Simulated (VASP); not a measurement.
Here is the system:

```
La2O3
1.0
    1.96311    -3.40021     0.00000
    1.96311     3.40021     0.00000
    0.00000     0.00000     6.10159
La O
2 3
Cartesian
  1.96311   1.13341   1.50208
  1.96311  -1.13341   4.59951
  0.00000   0.00000   0.00000
  1.96311   1.13341   3.94301
  1.96311  -1.13341   2.15858
```

The numbers are results of SCAN meta-GGA, VASP's PBE PAW potentials (set 64) (plane waves; VASP), not measurements. Settings: 520 eV cut-off, 7×7×4 Γ-centred mesh, tetrahedra with Blöchl corrections, potentials La O.

The cores are frozen, which limits the accuracy of field gradients.

### Question
Give the principal components of the electric field gradient (V/Å²) and the asymmetry η at each nucleus.

### Answer

```
atom    Vxx    Vyy    Vzz     η
----  -----  -----  -----  ----
La1   -58.6  -58.5  117.1  0.00
La2   -58.6  -58.5  117.1  0.00
O3      4.3    4.3   -8.6  0.00
O4     -3.9   -3.9    7.9  0.00
O5     -3.9   -3.9    7.9  0.00
```

The compound is La2O3 in the a-type structure. It was relaxed first.
